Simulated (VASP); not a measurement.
Input for VASP

**INCAR**
```
SYSTEM = SnO
PREC = Accurate
ENCUT = 520
EDIFF = 1E-6
NELM = 100
ALGO = Normal
LREAL = .FALSE.
LASPH = .TRUE.
ISMEAR = 0
SIGMA = 0.05
GGA = PE
LMAXMIX = 4
LWAVE = .FALSE.
LCHARG = .FALSE.
ISIF = 2
```

POSCAR:
```
SnO
1
    3.8000000000     0.0000000000     0.0000000000
    0.0000000000     3.8000000000     0.0000000000
    0.0000000000     0.0000000000     4.8400000000
Sn O
2 2
Cartesian
  0.5000000000   0.0000000000   0.7620000000
  0.0000000000   0.5000000000   0.2380000000
  0.5000000000   0.5000000000   0.0000000000
  0.0000000000   0.0000000000   0.0000000000
```

**KPOINTS**
```
Automatic mesh
0
Gamma
5 5 4
0 0 0
```

POTCAR, in this order: Sn_d O (PBE.64 set). Program: vasp_std.

Output of the run:

### standard output
```
 POSCAR found type information on POSCAR SnO
 POSCAR found :  2 types and       4 ions
 Reading from existing POTCAR
 Reading from existing POTCAR
 LDA part: xc-table for (Slater+PW92), standard interpolation

 -----------------------------------------------------------------------------
|                                                                             |
|           W    W    AA    RRRRR   N    N  II  N    N   GGGG   !!!           |
|           W    W   A  A   R    R  NN   N  II  NN   N  G    G  !!!           |
|           W    W  A    A  R    R  N N  N  II  N N  N  G       !!!           |
|           W WW W  AAAAAA  RRRRR   N  N N  II  N  N N  G  GGG   !            |
|           WW  WW  A    A  R   R   N   NN  II  N   NN  G    G                |
|           W    W  A    A  R    R  N    N  II  N    N   GGGG   !!!           |
|                                                                             |
|     The distance between some ions is very small. Please check the          |
|     nearest-neighbor list in the OUTCAR file.                               |
|     I HOPE YOU KNOW WHAT YOU ARE DOING!                                     |
|                                                                             |
 -----------------------------------------------------------------------------

 POSCAR, INCAR and KPOINTS ok, starting setup
 WAVECAR not read
 entering main loop
       N       E                     dE             d eps       ncg     rms          rms(c)
DAV:   1     0.186602491324E+04    0.18660E+04   -0.34255E+04  2512   0.448E+03
DAV:   2     0.133066019758E+04   -0.53536E+03   -0.53172E+03  1664   0.114E+03
DAV:   3     0.124380252419E+04   -0.86858E+02   -0.86356E+02  2328   0.272E+02
DAV:   4     0.123038161528E+04   -0.13421E+02   -0.13283E+02  2304   0.856E+01
DAV:   5     0.122934362438E+04   -0.10380E+01   -0.10355E+01  2392   0.221E+01    0.209E+03
DAV:   6     0.133686160594E+04    0.10752E+03   -0.27747E+02  2896   0.331E+02    0.740E+02
DAV:   7     0.134912609497E+04    0.12264E+02   -0.87832E+01  2840   0.142E+02    0.230E+02
DAV:   8     0.134957621295E+04    0.45012E+00   -0.13718E+01  2416   0.385E+01    0.525E+01
DAV:   9     0.134972949864E+04    0.15329E+00   -0.18829E+00  2456   0.198E+01    0.173E+01
DAV:  10     0.134973154039E+04    0.20418E-02   -0.21430E-01  2200   0.618E+00    0.320E+00
DAV:  11     0.134973182275E+04    0.28236E-03   -0.28186E-02  2592   0.231E+00    0.218E+00
DAV:  12     0.134973152671E+04   -0.29604E-03   -0.34075E-03  1984   0.589E-01    0.709E-01
DAV:  13     0.134973158701E+04    0.60296E-04   -0.73935E-04  2544   0.524E-01    0.525E-01
DAV:  14     0.134973157785E+04   -0.91568E-05   -0.24290E-04  2576   0.259E-01    0.381E-01
DAV:  15     0.134973159076E+04    0.12908E-04   -0.80657E-05  2624   0.141E-01    0.122E-01
DAV:  16     0.134973158929E+04   -0.14696E-05   -0.93334E-06  2288   0.398E-02    0.206E-02
DAV:  17     0.134973158869E+04   -0.60163E-06   -0.13747E-06  1464   0.125E-02
   1 F= 0.13497316E+04 E0= 0.13497334E+04  d E =-.359268E-02
```

OUTCAR:
```
------------------------ aborting loop because EDIFF is reached ----------------------------------------
  FORCE on cell =-STRESS in cart. coord.  units (eV):
  Direction    XX          YY          ZZ          XY          YZ          ZX
  --------------------------------------------------------------------------------------
  Total     1643.2731044   1643.2731044   1218.1235267   -140.0450108    176.4339379   -176.4336691
  in kB    37671.0542753  37671.0542753  27924.7541775  -3210.4482144   4044.6426301  -4044.6364688
  external PRESSURE =   34422.2875760 kB  Pullay stress =       0.0000000 kB
  volume of cell :       69.89
      direct lattice vectors                 reciprocal lattice vectors
     3.800000000  0.000000000  0.000000000     0.263157895  0.000000000  0.000000000
     0.000000000  3.800000000  0.000000000     0.000000000  0.263157895  0.000000000
     0.000000000  0.000000000  4.840000000     0.000000000  0.000000000  0.206611570
 POSITION                                       TOTAL-FORCE (eV/Angst)
 -----------------------------------------------------------------------------------
      0.50000      0.00000      0.76200       674.796672   -674.796672   1057.697993
      0.00000      0.50000      0.23800     -2902.751319   2902.751319   1764.030950
      0.50000      0.50000      0.00000      2624.094892    396.140245  -1410.864471
      0.00000      0.00000      0.00000      -396.140245  -2624.094892  -1410.864471
 -----------------------------------------------------------------------------------
    total drift:                               -0.000319      0.000585      0.004553
  FREE ENERGIE OF THE ION-ELECTRON SYSTEM (eV)
  ---------------------------------------------------
  free  energy   TOTEN  =      1349.7315886898 eV

  energy  without entropy=     1349.7351813731  energy(sigma->0) =     1349.73338503
```
(Selected blocks of OUTCAR.)

Problem. Read the log: what went wrong, and how is it fixed?

Solution. The cause: fractional coordinates stand under the word Cartesian. The run ends without an error. Against the sound run, the energy per atom (σ→0) rises by 343.099 eV/atom; the pressure rises by 3437.52 GPa; the largest force rises by 4467.611 eV/Å; the band gap drops by 0.45 eV. To mend it, correct POSCAR.
**POSCAR**
```
SnO
1
    3.8000000000     0.0000000000     0.0000000000
    0.0000000000     3.8000000000     0.0000000000
    0.0000000000     0.0000000000     4.8400000000
Sn O
2 2
Direct
  0.5000000000   0.0000000000   0.7620000000
  0.0000000000   0.5000000000   0.2380000000
  0.5000000000   0.5000000000   0.0000000000
  0.0000000000   0.0000000000   0.0000000000
```
The mended run (PBE GGA, plane waves, VASP's PBE PAW potentials (set 64)) converges, and its OSZICAR ends with
```
   1 F= -.22664229E+02 E0= -.22664229E+02  d E =-.136118E-11
```

The compound is SnO in the litharge structure. The cell was not relaxed at this level.
